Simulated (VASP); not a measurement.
Data:

```
PbTiO3
1.0
    3.88117     0.00000     0.00000
    0.00000     3.88117     0.00000
    0.00000     0.00000     4.15985
Pb Ti O
1 1 3
Direct
  0.00000   0.00000   0.00038
  0.50000   0.50000   0.53763
  0.50000   0.50000   0.11010
  0.50000   0.00000   0.61654
  0.00000   0.50000   0.61654
```

These are PBEsol GGA, VASP's PBE PAW potentials (set 64) (plane waves; VASP) values and carry that method's errors. Run with 520 eV cut-off, 7×7×6 Γ-centred mesh, Gaussian smearing of 0.010 eV, potentials Pb_d Ti_sv O.

The dielectric response may not be converged in the k-mesh; for small gaps it tends to come out too large.

**Question.** The job: TiPbO3 (space group P4mm), 5 atoms, PBEsol, DFPT for ε, Born charges and Γ modes, 520 eV, 7×7×6 Γ-centred mesh. Roughly how much core time does it take on a busy server core?

**Answer.** About 50 core-minutes (one run on a shared machine, a rough figure). It had 40 irreducible k-points, 26 bands, up to 1702 plane waves and 529 electronic steps.

The structure comes from a measured TiPbO3 entry (P4mm) of the Crystallography Open Database, whose conditions weren't checked. It was relaxed first.
